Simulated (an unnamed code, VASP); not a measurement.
**Cross-check of Ta2BPSNO (Ta2NOS MXene under honeycomb BP, AB) between VASP and the unnamed code**

One calculation is typed for both programs; each brings its own data sets. How far apart do they land? Of the first pair: The structure shown is the start of the unnamed-code relaxation below; VASP solves that cell, so the two are compared at the walk's first step.

Program: the unnamed code. Level of theory: plane waves, with VASP 6.6.1 beside it; PBE with D3(BJ). Results are calculated unless marked as measured.

## 1. Set-up

The cell holds 7 atoms: 1 S, 2 Ta, 1 N, 1 O, 1 P and 1 B. Its edges and angles: a = 3.182 Å, b = 3.182 Å, c = 48.183 Å, α = 90.0°, β = 90.0°, γ = 120.0°. Vacuum lies along c.

Structure file:

```
S Ta N O P B
1.0
     3.18229    0.00000    0.00000
    -1.59115    2.75594    0.00000
     0.00000    0.00000   48.18293
S Ta N O P B
1 2 1 1 1 1
Direct
  0.33333 0.66667 0.41093
  0.66667 0.33333 0.44886
  0.33333 0.66667 0.50053
  0.00000 0.00000 0.47469
  0.66667 0.33333 0.52577
  0.00000 0.00000 0.58907
  0.66667 0.33333 0.58907
```

## 2. The unnamed code: relaxation, PBE with D3(BJ)

The unnamed code runs on its default PAW (the set named soft_2) files.

The two programs are compared at the cell with which this relaxation starts, whose forces are those of its first step.

File input.yaml:

```yaml
crystal:
  lattice:
    - [3.18229, 0.0, 0.0]
    - [-1.591145, 2.7559439822, 0.0]
    - [0.0, 0.0, 48.1829259374]
  atoms:
    - { symbol: S, position: [0.3333333333, 0.6666666667, 0.4109339484] }
    - { symbol: Ta, position: [0.6666666667, 0.3333333333, 0.4488595889], spin: 1.0 }
    - { symbol: "N", position: [0.0, 0.0, 0.4746926656] }
    - { symbol: Ta, position: [0.3333333333, 0.6666666667, 0.5005257424], spin: 1.0 }
    - { symbol: O, position: [0.6666666667, 0.3333333333, 0.5257656202] }
    - { symbol: P, position: [0.0, 0.0, 0.5890660516] }
    - { symbol: B, position: [0.6666666667, 0.3333333333, 0.5890660516] }
  periodic: [true, true, false]
magnetization:
  spin_polarized: true
kpoints:
  mp_grid: { grid: [12, 12, 1] }
hamiltonian:
  xc: pbe
  dispersion: d3bj
scf:
  occupations: { method: fermi_dirac, width: 0.05 }
  convergence: { dr2_threshold: 1.0e-09 }
relax:
  f_tol: 0.004
  max_steps: 90
  cell: {}
output:
  write_potential: true
  write_density: true
  volumetric_format: npy
```

Command:

```sh
> dft run input.yaml --threads 4 --pin off --max-ram 6144MiB --backend cpu --events-out ev --progress --plain --runs-dir out
```

Numbers of over 12 decimals in the logs are rounded to 6 here.

What it wrote:

```text
Warning: relax.cell: scf.convergence.dr2_threshold = 1e-9 eV is looser than the 2.02707514271e-10 eV advised for a relaxation that steers and ends on the stress (1e-10 eV for each atom of the cell: 7, times the square of relax.cell.stress_2d_tol = 0.05 N/m over 18.6 Å (the atoms' height at the walk's start and 5 Å past either face), 2.691e-2 GPa, over a crystal's default 0.05). What an SCF threshold leaves in a stress goes as its square root, and in the free energy as the threshold itself, and one threshold admits the most on a small cell: [figures from the program's tests cut] Set scf.convergence.dr2_threshold to 2.02707514271e-10 eV or tighter. [rest of the remark cut]
Engine: dft, x86_64-unknown-linux-gnu
Pseudopotentials: kind: paw
Pseudopotential: S, paw, valence charge 6, recommended cutoff 420 eV (normal), S.paw
Pseudopotential: Ta, paw, valence charge 13, recommended cutoff 420 eV (normal), Ta.paw
Pseudopotential: N, paw, valence charge 5, recommended cutoff 420 eV (normal), N.paw
Pseudopotential: O, paw, valence charge 6, recommended cutoff 420 eV (normal), O.paw
Pseudopotential: P, paw, valence charge 5, recommended cutoff 420 eV (normal), P.paw
Pseudopotential: B, paw, valence charge 3, recommended cutoff 420 eV (normal), B.paw
Functional definition: PBE
  parameter kappa = 0.804
  parameter beta = 0.066725
  exchange = pbe_x(kappa = kappa, mu = beta*pi^2/3)
  correlation = pbe_c(beta = beta)
Crystal: 7 atoms, lattice volume = 422.575 Å³
Basis set: ecut = 420 eV, 8297 PW (Γ), exchange–correlation on 48×48×648 points (8 copies of the dense FFT grid, shifted against one another)
Bands: 34, of which v1, the nominal top of the filled ones, is band 26 counted from 1 (25 counted from 0)
Symmetry: 6 space group operations
Space group: P3m1 (ITA 156), of the structure as read, at distance tolerance 7.5e-5 Å
Magnetic group: BNS 156.49 (UNI 1279), of the structure as read, at distance tolerance 7.5e-5 Å
k-points: 19 of 144 (time reversal used)
Non-local potential: S, projectors of the file, l = 0: 2, l = 1: 2, l = 2: 2
Non-local potential: Ta, projectors of the file, l = 0: 3, l = 1: 2, l = 2: 2, l = 3: 1
Non-local potential: N, projectors of the file, l = 0: 2, l = 1: 2, l = 2: 1
Non-local potential: O, projectors of the file, l = 0: 2, l = 1: 2, l = 2: 1
Non-local potential: P, projectors of the file, l = 0: 2, l = 1: 2, l = 2: 2
Non-local potential: B, projectors of the file, l = 0: 2, l = 1: 2, l = 2: 1
PAW form: soft (Blöchl's): semilocal exchange-correlation on the pseudo side does not see the compensation charge
PAW one-centre angular grid: S, 110 points (default); XC on 64 Gauss nodes
PAW one-centre angular grid: Ta, 590 points (default); XC on 64 Gauss nodes
PAW one-centre angular grid: N, 110 points (default); XC on 64 Gauss nodes
PAW one-centre angular grid: O, 110 points (default); XC on 64 Gauss nodes
PAW one-centre angular grid: P, 110 points (default); XC on 64 Gauss nodes
PAW one-centre angular grid: B, 110 points (default); XC on 64 Gauss nodes
Starting moments: Σ|m| = 2 μB on 2 of 7 sites
Initial wavefunctions: pseudopotential atomic-orbital guess
Functional: x = pbe(κ = 0.804, μ = 0.219515), c = pbe(β = 0.066725)
SCF iter   1: F=—  HF=-22639.333581 eV  |F-HF|=—  |Δ(HF+E_count)|=         —  Δρ=2.92e-2 (↑2.92e-2 ↓2.68e-2)  dr2=1.65e1  dr2_m=1.41e-1  M=0.628 μB ∫|m|=0.818 μB  β_m=0.30  ethr=3.10e-3  ⟨swp⟩=16.1  Hψ=10305  notcnv=0  defer=2
Mixer restart at iter 1: flushing history
preconditioner: auto → LDOS  [metal: Δε(μ)=0.022 eV  Ē_g=9.658 eV  σ=0.050 eV  W_gap=0.11  n_scr=28 (ndim 8)  ℏωp=10.4 eV  f_vac=0.734  D(μ)=2.10/eV (n_scr^D=14)]
spin=Collinear: LDOS preconditioning applied to the charge; magnetization (m = ρ↑ − ρ↓) channel mixes plain (no charge-response kernel on spin).
SCF iter   2: F=—  HF=-22636.453628 eV  |F-HF|=—  |Δ(HF+E_count)|=    2.88e0  Δρ=1.71e-2 (↑1.71e-2 ↓1.49e-2)  dr2=5.19e0  dr2_m=9.28e-2  M=0.444 μB ∫|m|=0.662 μB  β_m=0.46  ethr=3.10e-3  ⟨swp⟩=4.1  Hψ=3209  notcnv=0  defer=56
SCF iter   3: F=—  HF=-22635.408111 eV  |F-HF|=—  |Δ(HF+E_count)|=    1.05e0  Δρ=5.09e-3 (↑5.09e-3 ↓4.22e-3)  dr2=2.38e-1  dr2_m=2.00e-2  M=0.229 μB ∫|m|=0.401 μB  β_m=0.49  ethr=3.10e-3  ⟨swp⟩=4.5  Hψ=3394  notcnv=0  defer=60
[...]
SCF iter   2: F=—  HF=-22636.137611 eV  |F-HF|=—  |Δ(HF+E_count)|=   8.71e-4  Δρ=8.88e-6 (↑8.88e-6 ↓8.88e-6)  dr2=7.91e-8  dr2_m=6.24e-12  M=-0.000 μB ∫|m|=0.000 μB  β_m=0.57  ethr=8.96e-10  ⟨swp⟩=4.6  Hψ=3898  notcnv=0
SCF iter   3: F=—  HF=-22636.137817 eV  |F-HF|=—  |Δ(HF+E_count)|=   2.06e-4  Δρ=3.06e-6 (↑3.06e-6 ↓3.06e-6)  dr2=6.06e-9  dr2_m=1.24e-12  M=-0.000 μB ∫|m|=0.000 μB  β_m=0.66  ethr=1.55e-10  ⟨swp⟩=4.2  Hψ=2701  notcnv=0
SCF iter   4: F=—  HF=-22636.137874 eV  |F-HF|=—  |Δ(HF+E_count)|=   5.79e-5  Δρ=1.85e-7 (↑1.83e-7 ↓1.85e-7)  dr2=1.48e-9  dr2_m=9.54e-14  M=-0.000 μB ∫|m|=0.000 μB  β_m=0.64  ethr=1.19e-11  ⟨swp⟩=4.7  Hψ=3450  notcnv=0
SCF iter   5: F=-22636.137875 eV  HF=-22636.137875 eV  |F-HF|=6.59e-8  |Δ(HF+E_count)|=   4.58e-7  Δρ=7.48e-8 (↑7.32e-8 ↓7.48e-8)  dr2=3.63e-10  dr2_m=3.77e-14  M=-0.000 μB ∫|m|=0.000 μB  ethr=1.96e-12  ⟨swp⟩=20.2  Hψ=11425  notcnv=0
the starting moments were not kept: the SCF closed with an absolute magnetisation of 2.1e-7 μB, where they sum to 2 μB in size (2 sites). That is at most 0.1 of that sum. Measured as dr2_m measures the in/out step, that magnetisation stands 7.9e-15 eV from none, at or under the dr2_threshold of 1.0e-9 eV: it is no larger than a step whose dr2_m would equal this threshold.
SCF 9 converged in 5 iterations: F = -22636.137875 eV  dr2 = 3.63e-10
relax step   9: F+E_penalty+E_count = -22636.13787499 eV  Δ(F+E_penalty+E_count) = -1.450e-3 eV  max|allowed force component| = 1.143e-3 eV/Å  Δτ_max = 0.0000 Å  P = +0.030 N/m  Ω = 426.055 Å³  fix = [c, alpha, beta]  reactions: c +0.000 N/m  stress off target by 3.01e-2 N/m on what of the cell is left free  SCF on the basis re-selected at this cell (its energy is not comparable with the rows above)  (5 SCF iters)
basis re-selected at this cell: Δ(F+E_penalty+E_count) = -1.450e-3 eV, ΔP = +0.032 N/m vs the last step (what re-selecting the basis moved, of the pressure what is left beyond the Pulay correction that the steps carried, after the strain that the cell walked since its last selection, with what the two solves' SCF thresholds leave and, on support functions, any second-order correction that the steps lacked; it is no m [...]
WARN: The output density's exchange-correlation potential varies sharply where the density is thin. Do not read a vacuum level from v_tot or v_xc, or from such a field of the output density. On a cell that repeats whose density bears no net charge and no dipole along the vacuum's axis use v_es (v_loc + v_h of the components); under efield.dipole_correction with no amplitude use v_es + v_field, which holds any externa [...]
SCF converged after 5 iterations
Magnetization: -0.0000 μB (25.5000 up, 25.5000 down)
Absolute magnetization: 0.0000 μB (∫|ρ↑−ρ↓|, with the PAW one-centre terms)
Spin contamination: 0.0000 ħ² per cell (⟨S²⟩ above its minimum at these occupations)
Per-site moments (μB) at R_I (Å): [(1.5452225987575378e-8, 1.012818), (-1.7643170061516498e-8, 0.916088), (7.340865753885298e-9, 0.887926), (2.135454833145126e-8, 0.874692), (-4.986835005680671e-8, 0.874692), (4.711863745154543e-10, 0.760999), (-4.165444658004212e-10, 0.760999)]
Free energy (F): -22636.137875 eV
Harris-Foulkes:  -22636.137875 eV  (|F-HF|=6.59e-8)
Internal energy: -22636.127265 eV  (E = F + TS)
E sigma→0 (E₀):  -22636.132570 eV
Entropy (-TS):   -0.010610 eV (-1.516 meV/atom)
Fermi energy:    -5.016017 eV
--- Per-component energies (eV) ---
  E_band       = -1217.324474
  E_kinetic    = 1268.722663
  E_local      = -246741.044449  (includes V_loc(G=0)·N_el)
  E_nonlocal   = 196.923598
  E_hartree    = 122561.057905
  E_xc         = -763.422508
  E_vxc        = -767.392352  (∫ρ·V_xc dr)
  E_paw        = -18327.359180  (= ΣΔE_a)
  E_vpaw       = -296.650656  (= ΣTr[D̂ρ^β])
  E_aug_tail   = 0.002877  (compensation charges beyond the density's cutoff)
  E_ewald      = 119170.944766
  E_disp       = -1.952937  (pairwise vdW)
  E_smearing   = -0.010610  (= −TS)
  E_closure    = 0.000000  (closes the sum)
  Σ components = -22636.137875   (vs F -22636.137875, Δ=0.00e0)
--- Forces (eV/Å), atoms counted from 1 ---
  atom   1  S      0.00000000     0.00000000     0.00114127
  atom   2  Ta    -0.00000000    -0.00000000    -0.00071520
  atom   3  N      0.00000000    -0.00000000    -0.00024535
  atom   4  Ta     0.00000000    -0.00000000    -0.00049072
  atom   5  O      0.00000000    -0.00000000     0.00042327
  atom   6  P      0.00000000    -0.00000000    -0.00020549
  atom   7  B     -0.00000000    -0.00000000     0.00008051
  max |Σ_I F_I| component: 1.17e-5 eV/Å
--- 2D stress c σ (N/m, compression-positive) ---
        0.030092       0.000000      -0.000000
        0.000000       0.030092      -0.000000
       -0.000000      -0.000000       0.000000
  P = ½ c Tr σ = 0.0301 N/m
--- Band table (eV; the first three rows and the last of 38) ---
  k-point 0 ↑: bands = [... 22 lower, -6.7280, -6.7280, -6.2287, -6.2287, -5.6752, -4.1138, -3.6415, -3.6415, ... 4 higher]
  k-point 1 ↑: bands = [... 22 lower, -7.0386, -7.0080, -6.2322, -5.8065, -5.4166, -4.0282, -3.5533, -3.4866, ... 4 higher]
  k-point 2 ↑: bands = [... 22 lower, -7.4892, -7.2901, -6.6726, -5.2692, -4.9412, -3.8784, -3.1894, -3.0816, ... 4 higher]
  k-point 18 ↓: bands = [... 22 lower, -8.9342, -5.5061, -5.1648, -4.7736, -4.6064, -4.1363, -2.8424, -2.4629, ... 4 higher]
  the weakly bound empty levels are not read free of the cell's end (no_gap_told)
--- Relaxed structure (8 steps of the walk, 8 accepted, 1 SCFs on fresh bases) ---
  F+E_penalty+E_count = -22636.13787499 eV   max|allowed force component| = 1.143e-3 eV/Å   (the final SCF, on the basis selected at the relaxed cell)
  cell:  # Å, volume = 426.0549 Å³
    - [3.195368, 0.0, 0]
    - [-1.597684, 2.767270, 0]
    - [0, 0, 48.1829259374]
  atoms:
    - { symbol: S, position: [0.333333, 0.666667, 0.416972] }
    - { symbol: Ta, position: [0.666667, 0.333333, 0.450599] }
    - { symbol: N, position: [-8.947909463127011e-17, 5.286776307663633e-18, 0.476259] }
    - { symbol: Ta, position: [0.333333, 0.666667, 0.499276] }
    - { symbol: O, position: [0.666667, 0.333333, 0.520973] }
    - { symbol: P, position: [-9.569187278751345e-17, 5.286776307661739e-18, 0.587431] }
    - { symbol: B, position: [0.666667, 0.333333, 0.587399] }
```

The job ended after 2.6 min (4 threads of Intel Xeon Platinum 8375C at 2.90GHz (Ice Lake), shared host; peak memory 1.1 GiB).

In the SCF lines HF is the Harris–Foulkes energy and dr2 the Hartree energy of the density residual, in eV; the loop may stop once dr2 is under the threshold and the program's other checks hold. Hψ counts applications of the Hamiltonian.

[end of part 1 of 2]

[Lines on the potential files, build, host, timing and source positions are cut from VASP's logs without a mark.]

[Logs are printed without paths, hosts, clocks, repeated set-up lines and the standing remarks that a program may print on its own settings, such as how far it seeks lower states.]

[Hosts, paths, dates, database ids (printed as entryN), source tags and the programs' standing remarks are cut or masked in the printed files.]

[VASP runs that did not converge can be left out without a line of their own.]
